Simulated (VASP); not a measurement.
These are PBE GGA, VASP's PBE PAW potentials (set 64) (plane waves; VASP) values and carry that method's errors.

Input for VASP

### KPOINTS
```
Automatic mesh
0
Gamma
8 8 1
0 0 0
```

**POSCAR**
```
Ca(111) slab
1
    3.9066755859     0.0000000000     0.0000000000
   -1.9533377930     3.3832799744     0.0000000000
    0.0000000000     0.0000000000    30.8007462674
Ca
5
Direct
  0.6666670000   0.3333330000   0.2940250231
  0.3333330000   0.6666670000   0.3955066036
  0.0000000000   0.0000000000   0.5000000000
  0.6666670000   0.3333330000   0.6044933964
  0.3333330000   0.6666670000   0.7059749769
```

### INCAR
```
SYSTEM = Ca(111) slab
PREC = Normal; ENCUT = 400; LREAL = .FALSE.
LASPH = .TRUE.
EDIFF = 1E-6; NELM = 100; NELMIN = 4
ALGO = Normal
ISMEAR = 1; SIGMA = 0.1
GGA = PE
LWAVE = .FALSE.; LCHARG = .FALSE.; LORBIT = 11
LVHAR = .TRUE.
DIPOL = 0.5 0.5 0.5
LDIPOL = .TRUE.; IDIPOL = 3
```

POTCAR, in this order: Ca_sv (PBE.64 set). Program: vasp_std. Read from the step before: WAVECAR.

The resulting files:

OSZICAR:
```
       N       E                     dE             d eps       ncg     rms          rms(c)
DAV:   1    -0.888494867605E+01   -0.88849E+01   -0.24633E-03   824   0.102E-01    0.593E-02
DAV:   2    -0.888791034680E+01   -0.29617E-02   -0.29647E-02   768   0.408E-01    0.147E-01
DAV:   3    -0.888439656619E+01    0.35138E-02   -0.14395E-02   768   0.285E-01    0.881E-03
DAV:   4    -0.888443233655E+01   -0.35770E-04   -0.42889E-04   800   0.436E-02    0.296E-03
DAV:   5    -0.888443444832E+01   -0.21118E-05   -0.24908E-05   648   0.987E-03    0.371E-03
DAV:   6    -0.888443451647E+01   -0.68149E-07   -0.18771E-06   520   0.280E-03
   1 F= -.88844345E+01 E0= -.88839901E+01  d E =-.133319E-02
```

### OUTCAR
```
------------------------ aborting loop because EDIFF is reached ----------------------------------------
  FORCE on cell =-STRESS in cart. coord.  units (eV):
  Direction    XX          YY          ZZ          XY          YZ          ZX
  --------------------------------------------------------------------------------------
  Total        0.1434083      0.1434082     -0.4479575     -0.0000000      0.0000000      0.0000000
  in kB        0.5643886      0.5643885     -1.7629536     -0.0000000      0.0000000      0.0000000
  external PRESSURE =      -0.2113922 kB  Pullay stress =       0.0000000 kB
  volume of cell :      407.11
      direct lattice vectors                 reciprocal lattice vectors
     3.906675586  0.000000000  0.000000000     0.255972112  0.147785582  0.000000000
    -1.953337793  3.383279974  0.000000000     0.000000000  0.295571164  0.000000000
     0.000000000  0.000000000 30.800746267     0.000000000  0.000000000  0.032466746
 POSITION                                       TOTAL-FORCE (eV/Angst)
 -----------------------------------------------------------------------------------
      1.95334      1.12776      9.05619         0.000000     -0.000000      0.021342
     -0.00000      2.25552     12.18190        -0.000000      0.000000      0.020186
      0.00000      0.00000     15.40037         0.000000      0.000000      0.000000
      1.95334      1.12776     18.61885         0.000000      0.000000     -0.020186
     -0.00000      2.25552     21.74456        -0.000000      0.000000     -0.021342
 -----------------------------------------------------------------------------------
    total drift:                                0.000000     -0.000000      0.000000
  FREE ENERGIE OF THE ION-ELECTRON SYSTEM (eV)
  ---------------------------------------------------
  free  energy   TOTEN  =        -8.8844345165 eV

  energy  without entropy=       -8.8831013314  energy(sigma->0) =       -8.88399012

 total charge

# of ion       s       p       d       tot
------------------------------------------
    1        2.094   5.825   0.148   8.067
    2        2.087   5.831   0.161   8.078
    3        2.086   5.830   0.159   8.075
    4        2.087   5.831   0.161   8.078
    5        2.094   5.825   0.148   8.067
--------------------------------------------------
tot         10.447  29.142   0.776  40.365
```
(Selected blocks of OUTCAR.)

The cell is a thin slab with vacuum, built from Ca (fcc): (111) face.
